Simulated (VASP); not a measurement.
Method: PBE GGA, VASP's PBE PAW potentials (set 64) (plane waves; VASP 6.6.1).

A VASP calculation is set up with these files.

**INCAR**
```
SYSTEM=BRh
LREAL=.False.   ! projection in real space or not
GGA=PE   ! PBE
SIGMA=0.1   ! width (eV)
LCHARG=.False.
PREC=Accurate
LASPH=.True.
ISMEAR=1   ! Methfessel-Paxton
ISIF=2
AMIX=0.6
EDIFF=1E-6
LWAVE=.False.
LMAXMIX=4   ! l cut-off of mixed one-centre charges
IMIX=1
ENCUT=520   ! plane-wave cut-off (eV)
BMIX=1.0
NELM=100   ! most electronic steps
ALGO=Normal   ! blocked Davidson
```

**KPOINTS**
```
Automatic
0
gamma
  9 9 7
```

### POSCAR
```
BRh
1.0
  3.3770700000   0.0000000000   0.0000000000
 -1.6885350000   2.9246280000   0.0000000000
  0.0000000000   0.0000000000   4.0956800000
B Rh
2 2
Cart
  0.0000000000   0.0000000000   0.0000000000
  0.0000000000   0.0000000000   2.0478400000
  1.6885366885   0.9748750251   3.0717600000
 -0.0000016885   1.9497529749   1.0239200000
```

POTCAR, in this order: B Rh_pv (PBE.64 set). Program: vasp_std.

The resulting files:

File OUTCAR:
```
 ion  position               nearest neighbor table
   1  0.000  0.000  0.000-   2 2.05   2 2.05   4 2.20   3 2.20   4 2.20   3 2.20   3 2.20   4 2.20
  LATTYP: Found a hexagonal cell.
 ALAT       =     3.3770700000
 C/A-ratio  =     1.2127909697
 Subroutine PRICEL returns:
 Original cell was already a primitive cell.
 Subroutine GETGRP returns: Found 24 space group operations
The static configuration has the point symmetry D_3d.
 The point group associated with its full space group is D_6h.
The dynamic configuration has the point symmetry D_3d.
 Subroutine INISYM returns: Found 24 space group operations
 Subroutine IBZKPT returns following result:
 Found     48 irreducible k-points:

 Following reciprocal coordinates:
            Coordinates               Weight
  0.000000  0.000000  0.000000      1.000000
  0.111111 -0.000000  0.000000      6.000000
  0.222222 -0.000000  0.000000      6.000000
  0.333333 -0.000000  0.000000      6.000000
  0.444444 -0.000000  0.000000      6.000000
  0.111111  0.111111  0.000000      6.000000
  0.222222  0.111111  0.000000     12.000000
  0.333333  0.111111  0.000000     12.000000
...
```

OSZICAR:
```
       N       E                     dE             d eps       ncg     rms          rms(c)
DAV:   1     0.371698901579E+03    0.37170E+03   -0.22507E+04  2112   0.181E+03
DAV:   2    -0.197133991925E+02   -0.39141E+03   -0.38275E+03  2322   0.517E+02
DAV:   3    -0.320581668787E+02   -0.12345E+02   -0.12155E+02  2426   0.942E+01
DAV:   4    -0.322188261172E+02   -0.16066E+00   -0.16038E+00  2380   0.107E+01
DAV:   5    -0.322212133424E+02   -0.23872E-02   -0.23871E-02  2552   0.121E+00    0.246E+01
DAV:   6    -0.325853983802E+02   -0.36419E+00   -0.44505E+01  2268   0.578E+01    0.118E+01
DAV:   7    -0.329692593810E+02   -0.38386E+00   -0.54367E+01  2368   0.681E+01    0.161E+01
DAV:   8    -0.331003569835E+02   -0.13110E+00   -0.54657E+01  2204   0.683E+01    0.139E+01
DAV:   9    -0.333073652333E+02   -0.20701E+00   -0.59714E+01  2372   0.714E+01    0.152E+01
DAV:  10    -0.334203811534E+02   -0.11302E+00   -0.59884E+01  2198   0.717E+01    0.149E+01
DAV:  11    -0.336447925937E+02   -0.22441E+00   -0.65492E+01  2392   0.745E+01    0.156E+01
DAV:  12    -0.337762146222E+02   -0.13142E+00   -0.65569E+01  2190   0.749E+01    0.156E+01
DAV:  13    -0.340181949530E+02   -0.24198E+00   -0.72046E+01  2404   0.779E+01    0.162E+01
DAV:  14    -0.341559562872E+02   -0.13776E+00   -0.71750E+01  2190   0.782E+01    0.162E+01
DAV:  15    -0.344083695090E+02   -0.25241E+00   -0.78940E+01  2420   0.813E+01    0.168E+01
DAV:  16    -0.345551149126E+02   -0.14675E+00   -0.78227E+01  2190   0.815E+01    0.168E+01
DAV:  17    -0.348077885075E+02   -0.25267E+00   -0.86027E+01  2402   0.846E+01    0.174E+01
DAV:  18    -0.349563077109E+02   -0.14852E+00   -0.84821E+01  2190   0.848E+01    0.174E+01
DAV:  19    -0.352023822593E+02   -0.24607E+00   -0.93035E+01  2404   0.878E+01    0.179E+01
DAV:  20    -0.353498068257E+02   -0.14742E+00   -0.91306E+01  2190   0.879E+01    0.179E+01
DAV:  21    -0.355811389264E+02   -0.23133E+00   -0.99913E+01  2406   0.908E+01    0.184E+01
DAV:  22    -0.357164654605E+02   -0.13533E+00   -0.97445E+01  2190   0.907E+01    0.184E+01
DAV:  23    -0.359316495774E+02   -0.21518E+00   -0.10587E+02  2406   0.935E+01    0.189E+01
DAV:  24    -0.360588050875E+02   -0.12716E+00   -0.10319E+02  2178   0.932E+01    0.189E+01
DAV:  25    -0.362572023348E+02   -0.19840E+00   -0.11180E+02  2380   0.960E+01    0.193E+01
DAV:  26    -0.363700238642E+02   -0.11282E+00   -0.10840E+02  2172   0.955E+01    0.192E+01
DAV:  27    -0.365523520831E+02   -0.18233E+00   -0.11719E+02  2380   0.982E+01    0.196E+01
DAV:  28    -0.366488895649E+02   -0.96537E-01   -0.11315E+02  2178   0.975E+01    0.196E+01
DAV:  29    -0.368063345615E+02   -0.15744E+00   -0.12189E+02  2374   0.100E+02    0.199E+01
DAV:  30    -0.368948747265E+02   -0.88540E-01   -0.11729E+02  2172   0.992E+01    0.199E+01
DAV:  31    -0.370399890606E+02   -0.14511E+00   -0.12619E+02  2382   0.102E+02    0.201E+01
DAV:  32    -0.371361296295E+02   -0.96141E-01   -0.12132E+02  2172   0.101E+02    0.201E+01
DAV:  33    -0.372667854532E+02   -0.13066E+00   -0.13041E+02  2388   0.103E+02    0.204E+01
DAV:  34    -0.373738188997E+02   -0.10703E+00   -0.12528E+02  2160   0.102E+02    0.204E+01
DAV:  35    -0.374878640336E+02   -0.11405E+00   -0.13460E+02  2384   0.105E+02    0.206E+01
DAV:  36    -0.375846661419E+02   -0.96802E-01   -0.12883E+02  2160   0.104E+02    0.206E+01
DAV:  37    -0.376900968531E+02   -0.10543E+00   -0.13834E+02  2404   0.106E+02    0.208E+01
DAV:  38    -0.378036957914E+02   -0.11360E+00   -0.13256E+02  2154   0.105E+02    0.208E+01
DAV:  39    -0.378870632568E+02   -0.83367E-01   -0.14216E+02  2392   0.107E+02    0.210E+01
DAV:  40    -0.379918576682E+02   -0.10479E+00   -0.13573E+02  2154   0.106E+02    0.210E+01
DAV:  41    -0.380654486141E+02   -0.73591E-01   -0.14549E+02  2412   0.109E+02    0.212E+01
DAV:  42    -0.381843717398E+02   -0.11892E+00   -0.13907E+02  2154   0.108E+02    0.212E+01
DAV:  43    -0.382415156603E+02   -0.57144E-01   -0.14892E+02  2406   0.110E+02    0.214E+01
DAV:  44    -0.383575764327E+02   -0.11606E+00   -0.14199E+02  2154   0.109E+02    0.214E+01
DAV:  45    -0.383997954245E+02   -0.42219E-01   -0.15194E+02  2406   0.111E+02    0.215E+01
DAV:  46    -0.385089722273E+02   -0.10918E+00   -0.14465E+02  2154   0.110E+02    0.215E+01
DAV:  47    -0.385309702090E+02   -0.21998E-01   -0.15451E+02  2400   0.112E+02    0.217E+01
DAV:  48    -0.386356510339E+02   -0.10468E+00   -0.14679E+02  2148   0.110E+02    0.216E+01
DAV:  49    -0.386503116756E+02   -0.14661E-01   -0.15678E+02  2408   0.112E+02    0.218E+01
DAV:  50    -0.387519744434E+02   -0.10166E+00   -0.14886E+02  2154   0.111E+02    0.217E+01
DAV:  51    -0.387497084614E+02    0.22660E-02   -0.15875E+02  2414   0.113E+02    0.219E+01
DAV:  52    -0.388550795881E+02   -0.10537E+00   -0.15060E+02  2154   0.112E+02    0.218E+01
DAV:  53    -0.388448846083E+02    0.10195E-01   -0.16057E+02  2406   0.114E+02    0.219E+01
DAV:  54    -0.389430641413E+02   -0.98180E-01   -0.15218E+02  2148   0.112E+02    0.219E+01
DAV:  55    -0.389208330608E+02    0.22231E-01   -0.16207E+02  2400   0.114E+02    0.220E+01
DAV:  56    -0.390135370233E+02   -0.92704E-01   -0.15336E+02  2148   0.113E+02    0.220E+01
DAV:  57    -0.389840889712E+02    0.29448E-01   -0.16329E+02  2386   0.115E+02    0.221E+01
DAV:  58    -0.390632437360E+02   -0.79155E-01   -0.15429E+02  2148   0.113E+02    0.221E+01
DAV:  59    -0.390314019780E+02    0.31842E-01   -0.16419E+02  2412   0.115E+02    0.221E+01
DAV:  60    -0.391471252220E+02   -0.11572E+00   -0.15566E+02  2154   0.113E+02    0.221E+01
DAV:  61    -0.391079576322E+02    0.39168E-01   -0.16563E+02  2406   0.115E+02    0.222E+01
DAV:  62    -0.392014730726E+02   -0.93515E-01   -0.15667E+02  2148   0.114E+02    0.222E+01
DAV:  63    -0.391532237941E+02    0.48249E-01   -0.16652E+02  2406   0.116E+02    0.222E+01
DAV:  64    -0.392517396783E+02   -0.98516E-01   -0.15749E+02  2148   0.114E+02    0.222E+01
DAV:  65    -0.392001047508E+02    0.51635E-01   -0.16743E+02  2406   0.116E+02    0.223E+01
DAV:  66    -0.392948977141E+02   -0.94793E-01   -0.15831E+02  2148   0.114E+02    0.223E+01
DAV:  67    -0.392335337140E+02    0.61364E-01   -0.16813E+02  2404   0.116E+02    0.223E+01
DAV:  68    -0.393222427220E+02   -0.88709E-01   -0.15877E+02  2154   0.115E+02    0.223E+01
DAV:  69    -0.392592755703E+02    0.62967E-01   -0.16860E+02  2406   0.116E+02    0.223E+01
DAV:  70    -0.393418347361E+02   -0.82559E-01   -0.15915E+02  2148   0.115E+02    0.223E+01
DAV:  71    -0.392732928218E+02    0.68542E-01   -0.16890E+02  2404   0.116E+02    0.223E+01
DAV:  72    -0.393650912059E+02   -0.91798E-01   -0.15951E+02  2148   0.115E+02    0.223E+01
DAV:  73    -0.475397312484E+02   -0.81746E+01   -0.25083E+02  2412   0.117E+02    0.228E+01
DAV:  74    -0.334611403168E+04   -0.32986E+04   -0.33244E+04  2192   0.116E+02    0.208E+01
DAV:  75    -0.105762158708E+04    0.22885E+04   -0.10478E+04  2440   0.123E+02    0.253E+01
DAV:  76    -0.187853874340E+03    0.86977E+03   -0.18099E+03  2176   0.127E+02    0.215E+01
DAV:  77    -0.647364437479E+03   -0.45951E+03   -0.63336E+03  2424   0.124E+02    0.255E+01
DAV:  78    -0.471923358974E+05   -0.46545E+05   -0.47168E+05  2280   0.137E+02    0.930E+01
DAV:  79    -0.487474119059E+04    0.42318E+05   -0.50023E+04  2476   0.208E+02    0.399E+01
DAV:  80    -0.300692843960E+05   -0.25195E+05   -0.30200E+05  2302   0.207E+02    0.727E+01
DAV:  81    -0.232422919156E+05    0.68270E+04   -0.23468E+05  2466   0.259E+02    0.169E+02
DAV:  82    -0.486376045011E+04    0.18379E+05   -0.51528E+04  2314   0.298E+02    0.124E+02
```

### stdout
```
...
 WARNING: Sub-Space-Matrix is not hermitian in DAV            5
   32.0442700645726
 WARNING: Sub-Space-Matrix is not hermitian in DAV            6
   11.7102391853598
 WARNING: Sub-Space-Matrix is not hermitian in DAV            7
  -1.31123109826685
 WARNING: Sub-Space-Matrix is not hermitian in DAV            8
   1.18127172239558
 WARNING: Sub-Space-Matrix is not hermitian in DAV            9
   289.218855735307
 WARNING: Sub-Space-Matrix is not hermitian in DAV           10
   112.237417328758
 WARNING: Sub-Space-Matrix is not hermitian in DAV           11
  -10.8154686058364
 WARNING: Sub-Space-Matrix is not hermitian in DAV           12
   42.5870990619592
 WARNING: Sub-Space-Matrix is not hermitian in DAV           13
   11.5356031084887
 WARNING: Sub-Space-Matrix is not hermitian in DAV           14
 -0.840018566094133
 WARNING: Sub-Space-Matrix is not hermitian in DAV           15
 -0.802253465356191
 WARNING: Sub-Space-Matrix is not hermitian in DAV           16
  0.532131914294006

 -----------------------------------------------------------------------------
|                                                                             |
|     EEEEEEE  RRRRRR   RRRRRR   OOOOOOO  RRRRRR      ###     ###     ###     |
|     E        R     R  R     R  O     O  R     R     ###     ###     ###     |
|     E        R     R  R     R  O     O  R     R     ###     ###     ###     |
|     EEEEE    RRRRRR   RRRRRR   O     O  RRRRRR       #       #       #      |
|     E        R   R    R   R    O     O  R   R                               |
|     E        R    R   R    R   O     O  R    R      ###     ###     ###     |
|     EEEEEEE  R     R  R     R  OOOOOOO  R     R     ###     ###     ###     |
|                                                                             |
|     EDDAV: Call to ZHEGV failed. Returncode = 9 2 16                        |
|                                                                             |
|       ---->  I REFUSE TO CONTINUE WITH THIS SICK JOB ... BYE!!! <----       |
|                                                                             |
 -----------------------------------------------------------------------------
```

VASP stops with an error: EDDAV: Call to ZHEGV failed. Returncode = 9 2 16 ----> I REFUSE TO CONTINUE WITH THIS SICK JOB ... BYE!!! <----

The structure comes from a computed database's BRh entry (P6_3/mmc); how it stands against other phases isn't given here. The cell was not relaxed at this level. The run is one of a series of settings (AMIX = 0.6, BMIX = 1.0, IMIX = 1 against the base run), some of them coarse on purpose.
